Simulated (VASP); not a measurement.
Consider the following.

```
CELL_PARAMETERS angstrom
      4.76304     0.00000     0.00000
      0.00000     4.76304     0.00000
      0.00000     0.00000     4.76304
ATOMIC_POSITIONS crystal
  Ag 0.75000 0.25000 0.75000
  Ag 0.25000 0.75000 0.75000
  Ag 0.75000 0.75000 0.25000
  Ag 0.25000 0.25000 0.25000
  O  0.00000 0.00000 0.00000
  O  0.50000 0.50000 0.50000
```

These are AM05 GGA, VASP's PBE PAW potentials (set 64) (plane waves; VASP) values and carry that method's errors. Settings: 520 eV cut-off, 7×7×7 Γ-centred mesh, first-order Methfessel-Paxton smearing of 0.10 eV, potentials Ag O.

Question: Give the stress tensor in GPa (positive for a compressed cell).

Answer: 
```
-2.16   0.00   0.00
 0.00  -2.16   0.00
 0.00   0.00  -2.16
```
The pressure is its mean diagonal, -2.16 GPa.

The compound is Ag2O in the cuprite structure. This cell is one point of a volume scan, at 1.03 of the reference volume.
